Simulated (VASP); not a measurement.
Here is the system:

```
Sn
1.0
   -3.05202     2.96312     1.61388
    3.05202    -2.96312     1.61388
    3.05202     2.96312    -1.61388
Sn
2
Direct
  0.25000   0.75000   0.50000
  0.00000   0.00000   0.00000
```

All values below come from PBE GGA, VASP's PBE PAW potentials (set 64) (plane waves; VASP). Numerical set-up: 480 eV cut-off, 12×12×12 Γ-centred mesh, first-order Methfessel-Paxton smearing of 0.10 eV, potentials Sn_d.

Task: Which forces act on the atoms, in eV/Å?

Result: 
```
atom     Fx     Fy      Fz
----  -----  -----  ------
Sn1   0.000  0.000  -0.072
Sn2   0.000  0.000   0.072
```

Task: Give the stress tensor in GPa (positive for a compressed cell).

Result: 
```
-2.61   0.00   0.00
 0.00  -0.39   0.00
 0.00   0.00  -0.79
```
The pressure is its mean diagonal, -1.26 GPa.

The compound is Sn in the beta structure. This cell was strained or had an atom moved on purpose.
